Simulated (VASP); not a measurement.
Method: LDA (Ceperley-Alder, Perdew-Zunger), VASP's LDA PAW potentials (set 64) (plane waves; VASP).

A VASP calculation is set up with these files.

INCAR:
```
SYSTEM = K
PREC = Accurate
ENCUT = 520
EDIFF = 1E-7
NELM = 100
ALGO = Normal
LREAL = .FALSE.
LASPH = .TRUE.
ISMEAR = 1
SIGMA = 0.1
LWAVE = .FALSE.
LCHARG = .FALSE.
ISIF = 2
```

File POSCAR:
```
K
1
   -2.5208471748     2.5208471748     2.5208471748
    2.5208471748    -2.5208471748     2.5208471748
    2.5208471748     2.5208471748    -2.5208471748
K
1
Direct
  0.0000000000   0.0000000000   0.0000000000
```

**KPOINTS**
```
Automatic mesh
0
Gamma
10 10 10
0 0 0
```

POTCAR, in this order: K_sv (LDA.64 set). Program: vasp_std.

Output

**OUTCAR**
```
 ion  position               nearest neighbor table
   1  0.000  0.000  0.000-
  LATTYP: Found a body centered cubic cell.
 ALAT       =     5.0416943496
 Subroutine PRICEL returns:
 Original cell was already a primitive cell.
 Subroutine GETGRP returns: Found 48 space group operations
The static configuration has the point symmetry O_h .
The dynamic configuration has the point symmetry O_h .
 Subroutine INISYM returns: Found 48 space group operations
 Subroutine IBZKPT returns following result:
 Found     47 irreducible k-points:

 Following reciprocal coordinates:
            Coordinates               Weight
  0.000000  0.000000  0.000000      1.000000
  0.100000  0.000000  0.000000     12.000000
  0.200000  0.000000  0.000000     12.000000
  0.300000  0.000000  0.000000     12.000000
  0.400000  0.000000  0.000000     12.000000
  0.500000  0.000000  0.000000      6.000000
  0.100000  0.100000  0.000000     24.000000
  0.200000  0.100000  0.000000     48.000000
  0.300000  0.100000  0.000000     48.000000
  0.400000  0.100000  0.000000     48.000000
  0.200000  0.200000  0.000000     24.000000
  0.300000  0.200000 -0.000000     48.000000
  0.400000  0.200000  0.000000     24.000000
  0.300000  0.300000  0.000000     24.000000
  0.100000  0.100000  0.100000      8.000000
  0.200000  0.100000  0.100000     24.000000
  0.300000  0.100000  0.100000     24.000000
  0.400000  0.100000  0.100000     12.000000
 -0.100000  0.100000  0.100000      6.000000
  0.200000  0.200000  0.100000     24.000000
  0.300000  0.200000  0.100000     48.000000
 -0.200000  0.200000  0.100000     24.000000
  0.300000  0.300000  0.100000      8.000000
 -0.300000  0.300000  0.100000     24.000000
 -0.200000  0.300000  0.100000     24.000000
...
```

OSZICAR:
```
       N       E                     dE             d eps       ncg     rms          rms(c)
DAV:   1     0.537814990109E+02    0.53781E+02   -0.37812E+03   752   0.886E+02
DAV:   2     0.608094016212E+00   -0.53173E+02   -0.52833E+02   752   0.246E+02
DAV:   3    -0.111153566641E+01   -0.17196E+01   -0.17181E+01  1160   0.383E+01
DAV:   4    -0.116283826047E+01   -0.51303E-01   -0.51302E-01  1176   0.482E+00
DAV:   5    -0.116317816431E+01   -0.33990E-03   -0.33989E-03  1344   0.331E-01    0.252E+00
DAV:   6    -0.116173253877E+01    0.14456E-02   -0.21036E-03  1256   0.376E-01    0.158E+00
DAV:   7    -0.116127775288E+01    0.45479E-03   -0.36765E-03  1136   0.437E-01    0.680E-02
DAV:   8    -0.116127474815E+01    0.30047E-05   -0.27141E-04  1216   0.216E-01    0.199E-02
DAV:   9    -0.116128129576E+01   -0.65476E-05   -0.93942E-06  1200   0.276E-02    0.732E-03
DAV:  10    -0.116128128638E+01    0.93755E-08   -0.21942E-06  1168   0.139E-02    0.189E-03
DAV:  11    -0.116128133517E+01   -0.48787E-07   -0.59582E-08  1008   0.319E-03
   1 F= -.11612813E+01 E0= -.11609512E+01  d E =-.990448E-03
```

**OUTCAR**
```
------------------------ aborting loop because EDIFF is reached ----------------------------------------
  FORCE on cell =-STRESS in cart. coord.  units (eV):
  Direction    XX          YY          ZZ          XY          YZ          ZX
  --------------------------------------------------------------------------------------
  Total       -0.0017649     -0.0017649     -0.0017649      0.0000000     -0.0000000      0.0000000
  in kB       -0.0441293     -0.0441293     -0.0441293      0.0000000     -0.0000000      0.0000000
  external PRESSURE =      -0.0441293 kB  Pullay stress =       0.0000000 kB
  volume of cell :       64.08
      direct lattice vectors                 reciprocal lattice vectors
    -2.520847175  2.520847175  2.520847175     0.000000000  0.198346018  0.198346018
     2.520847175 -2.520847175  2.520847175     0.198346018  0.000000000  0.198346018
     2.520847175  2.520847175 -2.520847175     0.198346018  0.198346018  0.000000000
 POSITION                                       TOTAL-FORCE (eV/Angst)
 -----------------------------------------------------------------------------------
      0.00000      0.00000      0.00000        -0.000000     -0.000000      0.000000
 -----------------------------------------------------------------------------------
    total drift:                                0.000000      0.000000      0.000000
  FREE ENERGIE OF THE ION-ELECTRON SYSTEM (eV)
  ---------------------------------------------------
  free  energy   TOTEN  =        -1.1612813352 eV

  energy  without entropy=       -1.1602908873  energy(sigma->0) =       -1.16095119
```
(Selected blocks of OUTCAR.)

File OUTCAR:
```
 val. band max:       -0.0033505263   @ k =   0.3000   0.2000  -0.0000

 cond. band min:       0.0961625290   @ k =  -0.4000   0.4000   0.2000


 Fermi energy:         0.0031794903

 k-point     1 :       0.0000    0.0000    0.0000
  band No.  band energies     occupation
      1     -31.7379      2.00000
      2     -15.4044      2.00000
      3     -15.4044      2.00000
      4     -15.4044      2.00000
      5      -2.3647      2.00000
      6       4.2857      0.00000
      7       4.2857      0.00000
      8       4.2857      0.00000

 k-point     2 :       0.1000    0.0000    0.0000
  band No.  band energies     occupation
      1     -31.7371      2.00000
      2     -15.4156      2.00000
      3     -15.4080      2.00000
      4     -15.4044      2.00000
      5      -2.2245      2.00000
      6       4.1046      0.00000
      7       4.1259      0.00000
      8       4.4039      0.00000

 k-point     3 :       0.2000    0.0000    0.0000
  band No.  band energies     occupation
      1     -31.7350      2.00000
      2     -15.4445      2.00000
      3     -15.4174      2.00000
      4     -15.4045      2.00000
      5      -1.8157      2.00000
      6       3.4256      0.00000
      7       3.7770      0.00000
      8       4.7531      0.00000

 k-point     4 :       0.3000    0.0000    0.0000
  band No.  band energies     occupation
      1     -31.7323      2.00000
      2     -15.4798      2.00000
      3     -15.4291      2.00000
      4     -15.4045      2.00000
      5      -1.1724      2.00000
      6       2.5271      0.00000
      7       3.4321      0.00000
      8       5.1715      0.00000

 k-point     5 :       0.4000    0.0000    0.0000
  band No.  band energies     occupation
      1     -31.7302      2.00000
      2     -15.5079      2.00000
      3     -15.4384      2.00000
      4     -15.4045      2.00000
      5      -0.3546      2.00001
      6       1.5935     -0.00000
      7       3.1967      0.00000
...
```

The compound is K in the bcc structure. It was relaxed first, which changed the volume by -13 %.
